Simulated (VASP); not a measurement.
# La2Au (P6/mmm) in VASP: single point with PBE

Aim: the single point of La2Au with PBE.

Program: VASP 6.6.1. These are calculated values, not measurements. Logs are shortened: lines on timing, memory, paths and dates and some standing lists are left out, and cuts for length are marked.

**1. The cell of the first run**

The structure is hexagonal, space group P6/mmm (No. 191). The conventional cell has a = 5.302 Å, b = 5.302 Å, c = 3.245 Å, α = 90.00°, β = 90.00°, γ = 120.00°. Within 4.0 Å of La (site symmetry -6m2) lie 5 La at 3.06 to 3.25 Å and 6 Au at 3.46 Å. Au (site symmetry 6/mmm) has 2 Au at 3.25 Å and 12 La at 3.46 Å within 4.3 Å.

The cell was built from a structure type or drawn by symmetry, and may not be a known phase.

**2. Single point, PBE**

Input file INCAR:

```
SYSTEM = La2Au
PREC = Accurate ; ENCUT = 520
EDIFF = 1E-6 ; ISMEAR = 0
SIGMA = 0.1 ; LREAL = .FALSE.
LASPH = .TRUE. ; NELM = 100
ALGO = Fast ; ISIF = 2
LWAVE = .FALSE. ; LCHARG = .TRUE.
GGA = PE ; LELF = .TRUE.
LVHAR = .TRUE. ; NBANDS = 24
```

Input file KPOINTS:

```
regular mesh
0
G
  12 12 14
  0 0 0
```

Input file POSCAR:

```
La2Au
1.0
    5.3020088732      0.0000000000      0.0000000000
   -2.6510044366      4.5916743752      0.0000000000
    0.0000000000      0.0000000000      3.2454571626
La Au
2 1
Direct
    0.3333333333      0.6666666667      0.5000000000
    0.6666666667      0.3333333333      0.5000000000
    0.0000000000      0.0000000000      0.0000000000
```

Potentials or basis: VASP PAW PBE potentials, release 64 (La, Au).

Launch:

```sh
cat potpaw_PBE.64/La/POTCAR potpaw_PBE.64/Au/POTCAR > POTCAR
mpirun -np 1 vasp_std > vasp.out
```

OUTCAR:

```text
SYSTEM = La2Au
   PREC = Accurate
   ENCUT = 520
   EDIFF = 1E-6
   ISMEAR = 0
   LREAL = .FALSE.
   LASPH = .TRUE.
   NELM = 100
   ISIF = 2
   GGA = PE

 ion  position               nearest neighbor table
   1  0.333  0.667  0.500-   2 3.06   2 3.06   2 3.06   3 3.46   3 3.46   3 3.46   3 3.46   3 3.46
                             3 3.46
   2  0.667  0.333  0.500-   1 3.06   1 3.06   1 3.06   3 3.46   3 3.46   3 3.46   3 3.46   3 3.46
                             3 3.46
   3  0.000  0.000  0.000-   1 3.46   2 3.46   1 3.46   2 3.46   1 3.46   1 3.46   2 3.46   2 3.46
                             2 3.46   2 3.46   1 3.46   1 3.46

  LATTYP: Found a hexagonal cell.
 ALAT       =     5.3020088732
 C/A-ratio  =     0.6121183952

  Lattice vectors:

 A1 = (   5.3020088732,   0.0000000000,   0.0000000000)
 A2 = (  -2.6510044366,   4.5916743752,   0.0000000000)
 A3 = (   0.0000000000,   0.0000000000,   3.2454571626)

Analysis of symmetry for initial positions (statically):
=====================================================================
 Subroutine PRICEL returns:
 Original cell was already a primitive cell.

 Routine SETGRP: Setting up the symmetry group for a
 hexagonal supercell.

 Subroutine GETGRP returns: Found 24 space group operations
 (whereof 24 operations were pure point group operations)
 out of a pool of 24 trial point group operations.

The static configuration has the point symmetry D_6h.

Analysis of symmetry for dynamics (positions and initial velocities):
=====================================================================
 Subroutine PRICEL returns:
 Original cell was already a primitive cell.

 Routine SETGRP: Setting up the symmetry group for a
 hexagonal supercell.

 Subroutine GETGRP returns: Found 24 space group operations
 (whereof 24 operations were pure point group operations)
 out of a pool of 24 trial point group operations.

The dynamic configuration has the point symmetry D_6h.

 Subroutine INISYM returns: Found 24 space group operations
 (whereof 24 operations are pure point group operations),
 and found     1 'primitive' translations

----------------------------------------------------------------------------------------

                                     Primitive cell

  volume of cell :      79.0110

  direct lattice vectors                    reciprocal lattice vectors
     5.302008873  0.000000000  0.000000000     0.188607757  0.108892739  0.000000000
    -2.651004437  4.591674375  0.000000000     0.000000000  0.217785478  0.000000000
     0.000000000  0.000000000  3.245457163     0.000000000  0.000000000  0.308123001

  length of vectors
     5.302008873  5.302008873  3.245457163     0.217785478  0.217785478  0.308123001

  position of ions in fractional coordinates (direct lattice)
     0.333333333  0.666666667  0.500000000
     0.666666667  0.333333333  0.500000000
     0.000000000  0.000000000  0.000000000

  ion indices of the primitive-cell ions
   primitive index   ion index
                 1           1
                 2           2
                 3           3

----------------------------------------------------------------------------------------

 KPOINTS: regular mesh

Automatic generation of k-mesh.
 Grid dimensions read from file:
 generate k-points for:   12   12   14

 Generating k-lattice:

  Cartesian coordinates                     Fractional coordinates (reciprocal lattice)
     0.015717313  0.009074395  0.000000000     0.083333333 -0.000000000  0.000000000
     0.000000000  0.018148790  0.000000000     0.000000000  0.083333333  0.000000000
     0.000000000  0.000000000  0.022008786     0.000000000  0.000000000  0.071428571

  Length of vectors
     0.018148790  0.018148790  0.022008786

  Shift w.r.t. Gamma in fractional coordinates (k-lattice)
     0.000000000  0.000000000  0.000000000

 Subroutine IBZKPT returns following result:
 ===========================================

 Found    152 irreducible k-points:

 Following reciprocal coordinates:
            Coordinates               Weight
  0.000000  0.000000  0.000000      1.000000
  0.083333 -0.000000  0.000000      6.000000
  0.166667 -0.000000  0.000000      6.000000
  0.250000  0.000000  0.000000      6.000000
  0.333333  0.000000  0.000000      6.000000
  0.416667  0.000000  0.000000      6.000000
[... 16 lines left out ...]
  0.250000  0.000000  0.071429     12.000000
  0.333333  0.000000  0.071429     12.000000
 [... further k-points ...]
   k-points           NKPTS =    152   k-points in BZ     NKDIM =    152   number of bands    NBANDS=     24
   number of dos      NEDOS =    301   number of ions     NIONS =      3
   total plane-waves  NPLWV =  38400
   dimension x,y,z NGX =    40 NGY =   40 NGZ =   24
   dimension x,y,z NGXF=    80 NGYF=   80 NGZF=   48
   ions per type =               2   1
   NGX,Y,Z   is equivalent  to a cutoff of  12.54, 12.54, 12.29 a.u.
   NGXF,Y,Z  is equivalent  to a cutoff of  25.08, 25.08, 24.59 a.u.
 SYSTEM =  La2Au
   PREC   = accura    normal or accurate (medium, high low for compatibility)
   ISTART =      0    job   : 0-new  1-cont  2-samecut
   ICHARG =      2    charge: 1-file 2-atom 10-const
   ISPIN  =      1    spin polarized calculation?
   LNONCOLLINEAR =      F non collinear calculations
   LSORBIT =      F    spin-orbit coupling
   LASPH  =      T    aspherical Exc in radial PAW
   ENCUT  =  520.0 eV  38.22 Ry    6.18 a.u.   9.86  9.86  6.03*2*pi/ulx,y,z
   NELM   =    100;   NELMIN=  2; NELMDL= -5     # of ELM steps
   EDIFF  = 0.1E-05   stopping-criterion for ELM
   LREAL  =      F    real-space projection
   EDIFFG = 0.1E-04   stopping-criterion for IOM
   NSW    =      0    number of steps for IOM
   IBRION =     -1    ionic relax: 0-MD 1-quasi-New 2-CG
   NFREE  =      0    steps in history (QN), initial steepest desc. (CG)
   ISIF   =      2    stress and relaxation
   ISYM   =      2    0-nonsym 1-usesym 2-fastsym
   POTIM  = 0.5000    time-step for ionic-motion
   TEBEG  =    0.0;   TEEND  =   0.0 temperature during run
   PSTRESS=    0.0 pullay stress
   NELECT =      33.0000    total number of electrons
   NUPDOWN=      -1.0000    fix difference up-down
   EMIN   =  10.00;   EMAX   =-10.00  energy-range for DOS
   EFERMI =   0.00;   METHOD = LEGACY
   ISMEAR =     0;   SIGMA  =   0.10  broadening in eV -4-tet -1-fermi 0-gaus
   EFERMI_NEDOS =   21; number of points for ismear=-14 and -15
   IALGO  =     68    algorithm
   IMIX   =      4    mixing-type and parameters
     AMIX     =   0.40;   BMIX     =  1.00
     AMIX_MAG =   1.60;   BMIX_MAG =  1.00
  volume/ion in A,a.u.               =      26.34       177.73
  Fermi-wavevector in a.u.,A,eV,Ry     =   1.223725  2.312504 20.374749  1.497502
  Thomas-Fermi vector in A             =   2.358825
   LORBIT       =      0    0 simple, 1 ext, 2 COOP (PROOUT), +10 PAW based schemes
   GGA     = PE    functional components
   LHFCALC =     F    Hartree Fock is set to
   AEXX    =    0.0000 exact exchange contribution
   IVDW    =     0    specifies the selected vdW correction
   LEPSILON=     F    determine dielectric tensor
   LRPA    =     F    only Hartree local field effects (RPA)
 non-spin polarized calculation
 RMM-DIIS sequential band-by-band and
 Gauss-broadening in eV      SIGMA  =   0.10
  energy-cutoff  :      520.00
  volume of cell :       79.01
 maximum number of plane-waves:      2166
 NGX is ok and might be reduce to    40
   NGX = 19   NGY = 19   NGZ = 13

 number of electron      33.0000000 magnetization

 Free energy of the ion-electron system (eV)
  ---------------------------------------------------
  ext. energy  EPLUGINS =         0.00000000
  ---------------------------------------------------
  free energy    TOTEN  =       -13.65516907 eV

  energy without entropy =      -13.63925966  energy(sigma->0) =      -13.64721437

 E-fermi :   9.5005     XC(G=0): -10.8422

 val. band max:        9.4852426956   @ k =   0.2500   0.2500   0.0714
 cond. band min:       9.5035814275   @ k =   0.2500   0.1667   0.3571
 fundamental gap:      0.0183387319
 Fermi energy:         9.5005106031

 k-point     1 :       0.0000    0.0000    0.0000
  band No.  band energies     occupation
      1     -23.6056      2.00000
      2     -22.8202      2.00000
      3      -8.2109      2.00000
      4      -8.2109      2.00000
      5      -6.1240      2.00000
      6      -6.1240      2.00000
[... 16 lines left out ...]
     23      11.6460      0.00000
     24      11.6863      0.00000

 k-point     2 :       0.0833   -0.0000    0.0000
  band No.  band energies     occupation
      1     -23.5947      2.00000
      2     -22.8333      2.00000
      3      -8.2249      2.00000
      4      -8.1851      2.00000
      5      -6.1516      2.00000
      6      -6.1016      2.00000
[... 16 lines left out ...]
     23      11.6524      0.00000
     24      11.6848      0.00000

 k-point     3 :       0.1667   -0.0000    0.0000
  band No.  band energies     occupation
      1     -23.5628      2.00000
      2     -22.8710      2.00000
      3      -8.2616      2.00000
      4      -8.1127      2.00000
      5      -6.2271      2.00000
      6      -6.0418      2.00000
[... 16 lines left out ...]
     23      11.6494      0.00000
     24      11.7240      0.00000

 k-point     4 :       0.2500    0.0000    0.0000
  band No.  band energies     occupation
      1     -23.5128      2.00000
      2     -22.9289      2.00000
      3      -8.3090      2.00000
      4      -8.0088      2.00000
      5      -6.3315      2.00000
      6      -5.9712      2.00000
[... 16 lines left out ...]
     23      11.6364      0.00000
     24      11.7368      0.00000

 k-point     5 :       0.3333    0.0000    0.0000
  band No.  band energies     occupation
      1     -23.4506      2.00000
      2     -22.9989      2.00000
      3      -8.3537      2.00000
      4      -7.8973      2.00000
      5      -6.4391      2.00000
      6      -5.9237      2.00000
[... 451 lines left out ...]
 k-point    22 :       0.1667   -0.0000    0.0714
  band No.  band energies     occupation
      1     -23.5486      2.00000
      2     -22.8575      2.00000
      3      -8.2454      2.00000
      4      -8.0967      2.00000
      5      -6.2159      2.00000
      6      -6.1454      2.00000
[... 16 lines left out ...]
     23      11.6470      0.00000
     24      11.6667      0.00000

 k-point    23 :       0.2500    0.0000    0.0714
  band No.  band energies     occupation
      1     -23.4987      2.00000
      2     -22.9153      2.00000
      3      -8.2929      2.00000
      4      -7.9929      2.00000
      5      -6.3186      2.00000
      6      -6.1067      2.00000
[... 16 lines left out ...]
     23      11.6399      0.00000
     24      11.7591      0.00000

 k-point    24 :       0.3333    0.0000    0.0714
  band No.  band energies     occupation
      1     -23.4365      2.00000
      2     -22.9853      2.00000
      3      -8.3376      2.00000
      4      -7.8810      2.00000
      5      -6.4259      2.00000
      6      -6.0576      2.00000
[... 16 lines left out ...]
     23      11.6035      0.00000
     24      11.6705      0.00000

 [... further k-points ...]
[... 5 lines left out ...]
  --------------------------------------------------------------------------------------
  -------------------------------------------------------------------------------------
  Total       -0.0665545     -0.0665545     -0.0094469      0.0000000      0.0000000      0.0000000
  in kB       -1.3495870     -1.3495870     -0.1915637      0.0000000      0.0000000      0.0000000
  external PRESSURE =      -0.9635792 kB  Pullay stress =       0.0000000 kB

 VOLUME and BASIS-vectors are now :
 -----------------------------------------------------------------------------
  energy-cutoff  :      520.00
  volume of cell :       79.01
      direct lattice vectors                 reciprocal lattice vectors
     5.302008873  0.000000000  0.000000000     0.188607757  0.108892739  0.000000000
    -2.651004437  4.591674375  0.000000000     0.000000000  0.217785478  0.000000000
     0.000000000  0.000000000  3.245457163     0.000000000  0.000000000  0.308123001

 POSITION                                       TOTAL-FORCE (eV/Angst)
 -----------------------------------------------------------------------------------
     -0.00000      3.06112      1.62273         0.000000      0.000000      0.000000
      2.65100      1.53056      1.62273        -0.000000     -0.000000     -0.000000
      0.00000      0.00000      0.00000        -0.000000      0.000000     -0.000000
 -----------------------------------------------------------------------------------
    total drift:                                0.000000     -0.000000      0.000000

  FREE ENERGIE OF THE ION-ELECTRON SYSTEM (eV)
  ---------------------------------------------------
  free  energy   TOTEN  =       -13.6551690745 eV

  energy  without entropy=      -13.6392596591  energy(sigma->0) =      -13.64721437
```

Run time: 9 min. Hardware: 1 thread of AMD EPYC 9R45 (Zen 5), shared host; peak memory 0.42 GiB.

What came out:

```
Free energy            : -13.6552 eV
Pressure               : -0.1 GPa
Band gap on the k mesh : zero (an odd number of electrons rules out a gap without spin polarisation)
```

Caveat: spin-orbit coupling is left out, which moves the levels of the heavy elements.
